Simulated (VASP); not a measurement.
# From one sheet to two: 1T-HfS2 monolayer, part 4 of 9

Aim: relax 1T-HfS2 monolayer, place its levels against the vacuum, then find how two sheets stack and bind.

VASP 6.6.1, plane waves and PAW; the level of theory is named at each step.

So far. Step 3 (A second relaxation): The start already met the threshold, so nothing moved. Step 4 (Vacuum level and density of states): The vacuum level lies 6.69 eV above the highest filled level at the upper face; both faces agree, as the slab has next to no dipole.

### Step 5. The slab in a field, field -0.1

Level of this step: r2SCAN with rVV10; plane waves and PAW (Hf, S) (VASP).

A field across the slab, with the atoms held, gives the electronic response: the dipole changes linearly with the field, and the energy has a linear term from the slab's own dipole and a quadratic one from its polarisability.

Contents of INCAR:

```
SYSTEM = HfS2
PREC = Normal
ENCUT = 350
EDIFF = 1E-06
NELM = 120
ISMEAR = 0
SIGMA = 0.03
LREAL = .FALSE.
ALGO = Normal
METAGGA = R2SCAN
LUSE_VDW = .TRUE.
IVDW_NL = 2
BPARAM = 11.95
CPARAM = 0.0093
LASPH = .TRUE.
NBANDS = 14
LORBIT = 11
LWAVE = .FALSE.
LCHARG = .FALSE.
KPAR = 4
IDIPOL = 3
LDIPOL = .TRUE.
DIPOL = 0.5 0.5 0.5
EFIELD = -0.1
```

Contents of POSCAR:

```
HfS2
1.0
    3.6158916081      0.0000000000      0.0000000000
   -1.8079458040      3.1314539899      0.0000000000
    0.0000000000      0.0000000000     22.0000000000
Hf S
1 2
Direct
    0.0000000000      0.0000000000      0.5000000000
    0.3333333333      0.6666666667      0.4348239514
    0.6666666667      0.3333333333      0.5651760486
```

Contents of KPOINTS:

```
Automatic mesh
0
Gamma
12 12 1
0 0 0
```

PAW data sets: Hf and S (PBE family, release 64).

Launch:

```
$ mpirun -np 4 vasp_std
```

What it wrote:

```text
[... set-up lines as in an earlier step ...]
 entering main loop
       N       E                     dE             d eps       ncg     rms          rms(c)
Total rVV10 correction in eV:      0.5298908    21.8906531
Total rVV10 correction in eV:      0.5298908    21.8906531
Total rVV10 correction in eV:      0.5298908    21.8906531
Total rVV10 correction in eV:      0.5298908    21.8906531
DAV:   1     0.472178126793E+02    0.47218E+02   -0.40907E+03   532   0.588E+02
DAV:   2    -0.563055114070E+02   -0.10352E+03   -0.96596E+02   942   0.138E+02
DAV:   3    -0.690360751173E+02   -0.12731E+02   -0.12615E+02   712   0.580E+01
DAV:   4    -0.693497188985E+02   -0.31364E+00   -0.31240E+00   750   0.110E+01
DAV:   5    -0.693593970400E+02   -0.96781E-02   -0.96681E-02   748   0.187E+00    0.145E+01
Total rVV10 correction in eV:      0.5400236    21.8917483
Total rVV10 correction in eV:      0.5400236    21.8917483
Total rVV10 correction in eV:      0.5400236    21.8917483
Total rVV10 correction in eV:      0.5400236    21.8917483
DAV:   6    -0.660009600693E+02    0.33584E+01   -0.32450E+00   730   0.107E+01    0.101E+01
Total rVV10 correction in eV:      0.5417901    21.8918642
Total rVV10 correction in eV:      0.5417901    21.8918642
Total rVV10 correction in eV:      0.5417901    21.8918642
Total rVV10 correction in eV:      0.5417901    21.8918642
DAV:   7    -0.659757317367E+02    0.25228E-01   -0.54716E-01   746   0.455E+00    0.295E+00
Total rVV10 correction in eV:      0.5428262    21.8921137
Total rVV10 correction in eV:      0.5428262    21.8921137
Total rVV10 correction in eV:      0.5428262    21.8921137
Total rVV10 correction in eV:      0.5428262    21.8921137
DAV:   8    -0.659861131468E+02   -0.10381E-01   -0.56616E-02   748   0.146E+00    0.144E+00
Total rVV10 correction in eV:      0.5440896    21.8921909
Total rVV10 correction in eV:      0.5440896    21.8921909
Total rVV10 correction in eV:      0.5440896    21.8921909
Total rVV10 correction in eV:      0.5440896    21.8921909
DAV:   9    -0.659879462801E+02   -0.18331E-02   -0.47235E-03   776   0.449E-01    0.626E-01
Total rVV10 correction in eV:      0.5448882    21.8921918
Total rVV10 correction in eV:      0.5448882    21.8921918
Total rVV10 correction in eV:      0.5448882    21.8921918
Total rVV10 correction in eV:      0.5448882    21.8921918
DAV:  10    -0.659886364959E+02   -0.69022E-03   -0.47441E-04   806   0.181E-01    0.341E-01
Total rVV10 correction in eV:      0.5462106    21.8921279
Total rVV10 correction in eV:      0.5462106    21.8921279
Total rVV10 correction in eV:      0.5462106    21.8921279
Total rVV10 correction in eV:      0.5462106    21.8921279
DAV:  11    -0.659895855828E+02   -0.94909E-03   -0.79597E-04   706   0.195E-01    0.848E-02
Total rVV10 correction in eV:      0.5463441    21.8920663
Total rVV10 correction in eV:      0.5463441    21.8920663
Total rVV10 correction in eV:      0.5463441    21.8920663
Total rVV10 correction in eV:      0.5463441    21.8920663
DAV:  12    -0.659896639398E+02   -0.78357E-04   -0.45539E-05   738   0.472E-02    0.582E-02
Total rVV10 correction in eV:      0.5473825    21.8917410
Total rVV10 correction in eV:      0.5473825    21.8917410
Total rVV10 correction in eV:      0.5473825    21.8917410
Total rVV10 correction in eV:      0.5473825    21.8917410
DAV:  13    -0.659904042401E+02   -0.74030E-03   -0.38082E-04   634   0.111E-01    0.358E-02
Total rVV10 correction in eV:      0.5474925    21.8916746
Total rVV10 correction in eV:      0.5474925    21.8916746
Total rVV10 correction in eV:      0.5474925    21.8916746
Total rVV10 correction in eV:      0.5474925    21.8916746
DAV:  14    -0.659904654185E+02   -0.61178E-04   -0.13416E-05   706   0.278E-02    0.298E-02
Total rVV10 correction in eV:      0.5477594    21.8915049
Total rVV10 correction in eV:      0.5477594    21.8915049
Total rVV10 correction in eV:      0.5477594    21.8915049
Total rVV10 correction in eV:      0.5477594    21.8915049
DAV:  15    -0.659906702735E+02   -0.20485E-03   -0.22393E-05   622   0.279E-02    0.167E-02
Total rVV10 correction in eV:      0.5484963    21.8909964
Total rVV10 correction in eV:      0.5484963    21.8909964
Total rVV10 correction in eV:      0.5484963    21.8909964
Total rVV10 correction in eV:      0.5484963    21.8909964
DAV:  16    -0.659912161695E+02   -0.54590E-03   -0.16358E-04   640   0.690E-02    0.196E-02
Total rVV10 correction in eV:      0.5485308    21.8909349
Total rVV10 correction in eV:      0.5485308    21.8909349
Total rVV10 correction in eV:      0.5485308    21.8909349
Total rVV10 correction in eV:      0.5485308    21.8909349
DAV:  17    -0.659912665716E+02   -0.50402E-04   -0.77485E-06   664   0.175E-02    0.124E-02
Total rVV10 correction in eV:      0.5485612    21.8908354
Total rVV10 correction in eV:      0.5485612    21.8908354
Total rVV10 correction in eV:      0.5485612    21.8908354
Total rVV10 correction in eV:      0.5485612    21.8908354
DAV:  18    -0.659913298863E+02   -0.63315E-04   -0.68570E-06   646   0.161E-02    0.283E-03
Total rVV10 correction in eV:      0.5485752    21.8907011
Total rVV10 correction in eV:      0.5485752    21.8907011
Total rVV10 correction in eV:      0.5485752    21.8907011
Total rVV10 correction in eV:      0.5485752    21.8907011
DAV:  19    -0.659914457421E+02   -0.11586E-03   -0.15062E-05   664   0.173E-02    0.837E-03
Total rVV10 correction in eV:      0.5485727    21.8906832
Total rVV10 correction in eV:      0.5485727    21.8906832
Total rVV10 correction in eV:      0.5485727    21.8906832
Total rVV10 correction in eV:      0.5485727    21.8906832
DAV:  20    -0.659914577511E+02   -0.12009E-04   -0.67362E-07   632   0.661E-03    0.535E-03
Total rVV10 correction in eV:      0.5485584    21.8906541
Total rVV10 correction in eV:      0.5485584    21.8906541
Total rVV10 correction in eV:      0.5485584    21.8906541
Total rVV10 correction in eV:      0.5485584    21.8906541
DAV:  21    -0.659914762824E+02   -0.18531E-04   -0.12221E-06   564   0.881E-03    0.361E-03
Total rVV10 correction in eV:      0.5485551    21.8906530
Total rVV10 correction in eV:      0.5485551    21.8906530
Total rVV10 correction in eV:      0.5485551    21.8906530
Total rVV10 correction in eV:      0.5485551    21.8906530
DAV:  22    -0.659914773223E+02   -0.10399E-05   -0.16060E-07   596   0.363E-03    0.173E-03
Total rVV10 correction in eV:      0.5485546    21.8906528
Total rVV10 correction in eV:      0.5485546    21.8906528
Total rVV10 correction in eV:      0.5485546    21.8906528
Total rVV10 correction in eV:      0.5485546    21.8906528
DAV:  23    -0.659914775164E+02   -0.19405E-06   -0.13850E-07   452   0.383E-03
Total rVV10 correction in eV:      0.5485537    21.8906568
Total rVV10 correction in eV:      0.5485537    21.8906568
Total rVV10 correction in eV:      0.5485537    21.8906568
Total rVV10 correction in eV:      0.5485537    21.8906568
Total rVV10 correction in eV:      0.5485546    21.8906540
Total rVV10 correction in eV:      0.5485546    21.8906540
Total rVV10 correction in eV:      0.5485546    21.8906540
Total rVV10 correction in eV:      0.5485546    21.8906540
   1 F= -.65991478E+02 E0= -.65991478E+02  d E =-.627219E-19
```

Run time: 82 s. Hardware: 4 MPI ranks of Intel Xeon Platinum 8488C (Sapphire Rapids), shared host; peak memory 1.4 GiB; 5.4 min of CPU time.

OUTCAR, selected parts (step 5):

```text
   NELECT =      16.0000    total number of electrons

 dipolmoment           0.000000      0.000000     -0.028906 electrons x Angstroem

 E-fermi :  -3.9024

 k-point     1 :       0.0000    0.0000    0.0000
  band No.  band energies     occupation
    ...
      4      -6.8637      2.00000
      5      -6.8637      2.00000
      6      -4.9864      2.00000
      7      -4.0821      2.00000
      8      -4.0821      2.00000
      9      -1.7133      0.00000
     10      -1.7133      0.00000
     11      -0.8503      0.00000
     12       2.0122      0.00000
     13       2.0625      0.00000
    ...

  Total        0.0408174      0.0408174      0.0114201      0.0000000     -0.0000000      0.0000000
  in kB        0.2625259      0.2625259      0.0734509      0.0000000     -0.0000000      0.0000000
  external PRESSURE =       0.1995009 kB  Pullay stress =       0.0000000 kB

 POSITION                                       TOTAL-FORCE (eV/Angst)
 -----------------------------------------------------------------------------------
      0.00000      0.00000     11.00000        -0.000000     -0.000000      0.045337
     -0.00000      2.08764      9.56613         0.000000      0.000000     -0.034562
      1.80795      1.04382     12.43387        -0.000000     -0.000000     -0.010775
 -----------------------------------------------------------------------------------
    total drift:                               -0.000003      0.000005     -0.000147

  FREE ENERGIE OF THE ION-ELECTRON SYSTEM (eV)
  ---------------------------------------------------
  free  energy   TOTEN  =       -65.9914775164 eV

  energy  without entropy=      -65.9914775164  energy(sigma->0) =      -65.99147752

 vacuum level on the upper side and lower side of the slab         3.496         1.851

[... 8 parts as in an earlier step ...]

[... 9 further parts left out ...]
```

This step gave:

| Quantity | Value |
| --- | --- |
| electronic cycles | 23 |
| free energy (TOTEN) | -65.9915 eV |
| Fermi energy | -3.902 eV |
| dipole moment | 0, 0, -0.02891 e·Å |

VASP counts the dipole in electrons times Å, so a positive number points the physical dipole along −c. A positive EFIELD is likewise a physical field along −c.

Energy at zero smearing: -65.99148 eV.

### Step 6. The slab in a field, field 0.1

INCAR, as its differences from that of step 5:

```diff
@@ -23,2 +23,2 @@
 DIPOL = 0.5 0.5 0.5
-EFIELD = -0.1
+EFIELD = 0.1
```

POSCAR is that of step 5.

KPOINTS is that of step 5.

Launch:

```
$ mpirun -np 4 vasp_std
```

What it wrote:

```text
[... set-up lines as in an earlier step ...]
 entering main loop
       N       E                     dE             d eps       ncg     rms          rms(c)
Total rVV10 correction in eV:      0.5298908    21.8906531
Total rVV10 correction in eV:      0.5298908    21.8906531
Total rVV10 correction in eV:      0.5298908    21.8906531
Total rVV10 correction in eV:      0.5298908    21.8906531
DAV:   1     0.473146412136E+02    0.47315E+02   -0.40906E+03   532   0.588E+02
DAV:   2    -0.564507728176E+02   -0.10377E+03   -0.96273E+02   920   0.138E+02
DAV:   3    -0.690504797645E+02   -0.12600E+02   -0.12478E+02   724   0.579E+01
DAV:   4    -0.693502962522E+02   -0.29982E+00   -0.29848E+00   732   0.108E+01
DAV:   5    -0.693592958699E+02   -0.89996E-02   -0.89891E-02   764   0.183E+00    0.145E+01
Total rVV10 correction in eV:      0.5400231    21.8917493
Total rVV10 correction in eV:      0.5400231    21.8917493
Total rVV10 correction in eV:      0.5400231    21.8917493
Total rVV10 correction in eV:      0.5400231    21.8917493
[...]
Total rVV10 correction in eV:      0.5485594    21.8906547
DAV:  21    -0.659914755742E+02   -0.20010E-04   -0.13548E-06   578   0.930E-03    0.400E-03
Total rVV10 correction in eV:      0.5485552    21.8906531
Total rVV10 correction in eV:      0.5485552    21.8906531
Total rVV10 correction in eV:      0.5485552    21.8906531
Total rVV10 correction in eV:      0.5485552    21.8906531
DAV:  22    -0.659914774151E+02   -0.18408E-05   -0.20232E-07   584   0.397E-03    0.190E-03
Total rVV10 correction in eV:      0.5485547    21.8906529
Total rVV10 correction in eV:      0.5485547    21.8906529
Total rVV10 correction in eV:      0.5485547    21.8906529
Total rVV10 correction in eV:      0.5485547    21.8906529
DAV:  23    -0.659914776062E+02   -0.19117E-06   -0.13971E-07   458   0.387E-03
Total rVV10 correction in eV:      0.5485537    21.8906568
Total rVV10 correction in eV:      0.5485537    21.8906568
Total rVV10 correction in eV:      0.5485537    21.8906568
Total rVV10 correction in eV:      0.5485537    21.8906568
Total rVV10 correction in eV:      0.5485546    21.8906540
Total rVV10 correction in eV:      0.5485546    21.8906540
Total rVV10 correction in eV:      0.5485546    21.8906540
Total rVV10 correction in eV:      0.5485546    21.8906540
   1 F= -.65991478E+02 E0= -.65991478E+02  d E =-.627355E-19
```

Run time: 81 s. Hardware: 4 MPI ranks; peak memory 1.4 GiB.

OUTCAR, selected parts (step 6):

```text
  Total        0.0408068      0.0408068      0.0114257      0.0000000     -0.0000000      0.0000000
  in kB        0.2624575      0.2624575      0.0734865      0.0000000     -0.0000000      0.0000000
  external PRESSURE =       0.1994672 kB  Pullay stress =       0.0000000 kB

 POSITION                                       TOTAL-FORCE (eV/Angst)
 -----------------------------------------------------------------------------------
      0.00000      0.00000     11.00000         0.000000     -0.000000     -0.045333
     -0.00000      2.08764      9.56613         0.000000      0.000000      0.010773
      1.80795      1.04382     12.43387        -0.000000      0.000000      0.034559
 -----------------------------------------------------------------------------------
    total drift:                                0.000003     -0.000004      0.000132

  FREE ENERGIE OF THE ION-ELECTRON SYSTEM (eV)
  ---------------------------------------------------
  free  energy   TOTEN  =       -65.9914776062 eV

  energy  without entropy=      -65.9914776062  energy(sigma->0) =      -65.99147761

[... 2 parts as in an earlier step ...]

[... 1 further part left out ...]
[key lines of the parts left out:]
E-fermi :  -3.9024
```

Numbers from this step:

| Quantity | Value |
| --- | --- |
| dipole moment | 0, 0, 0.02891 e·Å |

Energy at zero smearing: -65.99148 eV.

(Continued in part 5 of 9.)

[Lines on the potential files, build, host, timing and source positions are cut from VASP's logs without a mark.]

[Logs are printed without paths, hosts, clocks, repeated set-up lines and the standing remarks that a program may print on its own settings, such as how far it seeks lower states.]

[Hosts, paths, dates, database ids (printed as entryN), source tags and the programs' standing remarks are cut or masked in the printed files.]

[Runs that stopped without an error message from VASP are left out.]

[In band tables of VASP the shares of atoms and orbitals are scaled to a sum of 1 inside the atoms' spheres.]
